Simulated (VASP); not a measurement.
Enthalpies of SnO started in several structure types, each of which keeps its space group, in meV/atom over the wurtzite form. These are PBEsol GGA, VASP's PBE PAW potentials (set 64) (plane waves; VASP) values and carry that method's errors. All these forms are hypothetical for SnO: its real form at ambient pressure, tetragonal litharge, isn't among them. The wurtzite form keeps its space group but at zero pressure has stretched along c into layers (a = 3.29 Å, c = 8.30 Å), so it's no longer a true wurtzite network there.

```
P (GPa)  NiAs type  zinc blende  wurtzite  CsCl type
-------  ---------  -----------  --------  ---------
0              164          141         0        381
5               84          170         0        270
10              58          245         0        221
20              28          391         0        158
30               0          517         0        109
45             -40          683         0         50
```

Q: Which of these forms is stable at each pressure?

A: The wurtzite form is lowest at zero pressure; NiAs type takes over from wurtzite near 30 GPa (by linear interpolation, static lattice, among these forms alone).

Structures that changed their space group on the way, and pressures that one of them lacks, are left out.
